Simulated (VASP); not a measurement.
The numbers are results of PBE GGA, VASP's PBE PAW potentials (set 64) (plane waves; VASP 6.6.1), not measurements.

Input for VASP

**INCAR**
```
ALGO = Normal
EDIFF = 1E-6
EDIFFG = -0.02
ENCUT = 350
GGA = PE
IBRION = 2
ISIF = 3
ISMEAR = 0
LASPH = T
LCHARG = F
LMAXMIX = 4
LREAL = F
LWAVE = F
NELM = 100
NSW = 60
PREC = Accurate
SIGMA = 0.05
SYSTEM = Se
```

**POSCAR**
```
Se
1
    2.2465513926    -3.8911411380     0.0000000000
    2.2465513926     3.8911411380    -0.0000000000
    0.0000000000     0.0000000000     5.0579807062
Se
3
Direct
  0.0000000000   0.2204272221   0.6666670000
  0.7795727779   0.7795727779   0.0000000000
  0.2204272221   0.0000000000   0.3333330000
```

### KPOINTS
```
Automatic
0
G
 5 5 4
```

POTCAR, in this order: Se (PBE.64 set). Program: vasp_std.

The resulting files:

OSZICAR:
```
       N       E                     dE             d eps       ncg     rms          rms(c)
DAV:   1     0.713541910107E+02    0.71354E+02   -0.57231E+03   442   0.827E+02
DAV:   2    -0.572083485883E+01   -0.77075E+02   -0.74156E+02   609   0.156E+02
DAV:   3    -0.105510331291E+02   -0.48302E+01   -0.48080E+01   482   0.455E+01
DAV:   4    -0.105930997767E+02   -0.42067E-01   -0.42042E-01   567   0.508E+00
DAV:   5    -0.105935233643E+02   -0.42359E-03   -0.42357E-03   507   0.476E-01    0.647E+00
DAV:   6    -0.105299116609E+02    0.63612E-01   -0.41583E-02   497   0.148E+00    0.400E+00
DAV:   7    -0.105087173503E+02    0.21194E-01   -0.81404E-02   487   0.206E+00    0.200E-01
DAV:   8    -0.105080980967E+02    0.61925E-03   -0.10168E-02   472   0.712E-01    0.101E-01
DAV:   9    -0.105082368488E+02   -0.13875E-03   -0.32635E-04   562   0.138E-01    0.297E-02
DAV:  10    -0.105082758510E+02   -0.39002E-04   -0.61811E-05   487   0.598E-02    0.862E-03
DAV:  11    -0.105082796850E+02   -0.38340E-05   -0.11115E-05   517   0.224E-02    0.395E-03
DAV:  12    -0.105082793535E+02    0.33150E-06   -0.22425E-06   366   0.110E-02
   1 F= -.10508279E+02 E0= -.10508279E+02  d E =-.105083E+02
```

File OUTCAR:
```
------------------------ aborting loop because EDIFF is reached ----------------------------------------
  FORCE on cell =-STRESS in cart. coord.  units (eV):
  Direction    XX          YY          ZZ          XY          YZ          ZX
  --------------------------------------------------------------------------------------
  Total        0.0190811      0.0190811     -0.0112686      0.0000000      0.0000000      0.0000000
  in kB        0.3457120      0.3457120     -0.2041642      0.0000000      0.0000000      0.0000000
  external PRESSURE =       0.1624200 kB  Pullay stress =       0.0000000 kB
  volume of cell :       88.43
      direct lattice vectors                 reciprocal lattice vectors
     2.246551393 -3.891141138  0.000000000     0.222563348 -0.128497010  0.000000000
     2.246551393  3.891141138  0.000000000     0.222563348  0.128497010  0.000000000
     0.000000000  0.000000000  5.057980706     0.000000000  0.000000000  0.197707358
 POSITION                                       TOTAL-FORCE (eV/Angst)
 -----------------------------------------------------------------------------------
      0.49520      0.85771      3.37199         0.004428      0.007669     -0.000000
      3.50270      0.00000      0.00000        -0.008855     -0.000000      0.000000
      0.49520     -0.85771      1.68599         0.004428     -0.007669      0.000000
 -----------------------------------------------------------------------------------
    total drift:                               -0.000200     -0.000447      0.000007
  FREE ENERGIE OF THE ION-ELECTRON SYSTEM (eV)
  ---------------------------------------------------
  free  energy   TOTEN  =       -10.5082793535 eV

  energy  without entropy=      -10.5082793535  energy(sigma->0) =      -10.50827935

 reached required accuracy - stopping structural energy minimisation
```
(Selected blocks of OUTCAR.)

**OUTCAR**
```
 val. band max:        1.8790937592   @ k =   0.4000   0.2000   0.5000

 cond. band min:       3.1458674614   @ k =   0.4000   0.2000   0.5000


 Fermi energy:         2.1179238166

 k-point     1 :       0.0000    0.0000    0.0000
  band No.  band energies     occupation
      1     -13.4618      2.00000
      2      -9.6504      2.00000
      3      -9.6503      2.00000
      4      -1.7837      2.00000
      5      -1.7837      2.00000
      6      -1.5082      2.00000
      7       0.0798      2.00000
      8       0.0798      2.00000
      9       1.6045      2.00000
     10       3.8100      0.00000
     11       3.8100      0.00000
     12       4.1964      0.00000
     13       7.8538      0.00000

 k-point     2 :       0.2000    0.0000    0.0000
  band No.  band energies     occupation
      1     -13.3429      2.00000
      2      -9.7645      2.00000
      3      -9.6432      2.00000
      4      -2.4021      2.00000
      5      -2.0966      2.00000
      6      -1.3777      2.00000
      7       0.0613      2.00000
      8       0.3799      2.00000
      9       1.3535      2.00000
     10       3.8026      0.00000
     11       3.8561      0.00000
     12       4.5405      0.00000
     13       8.0607      0.00000

 k-point     3 :       0.4000    0.0000    0.0000
  band No.  band energies     occupation
      1     -13.1235      2.00000
      2      -9.9953      2.00000
      3      -9.6309      2.00000
      4      -2.8096      2.00000
      5      -2.4324      2.00000
      6      -1.2867      2.00000
      7      -0.4674      2.00000
      8       0.2547      2.00000
      9       1.0771      2.00000
     10       3.8877      0.00000
     11       4.2502      0.00000
     12       5.5189      0.00000
     13       7.6250      0.00000

 k-point     4 :       0.2000    0.2000    0.0000
  band No.  band energies     occupation
      1     -13.1696      2.00000
      2      -9.8943      2.00000
      3      -9.6874      2.00000
...
```

Without a dispersion term in the relaxation, distances and binding between the weakly bound layers, chains or molecules are unreliable, and so is what depends on them.

The compound is Se in the trig structure. It was relaxed first, which changed the volume by +8 %. The start is the result of an earlier pass.
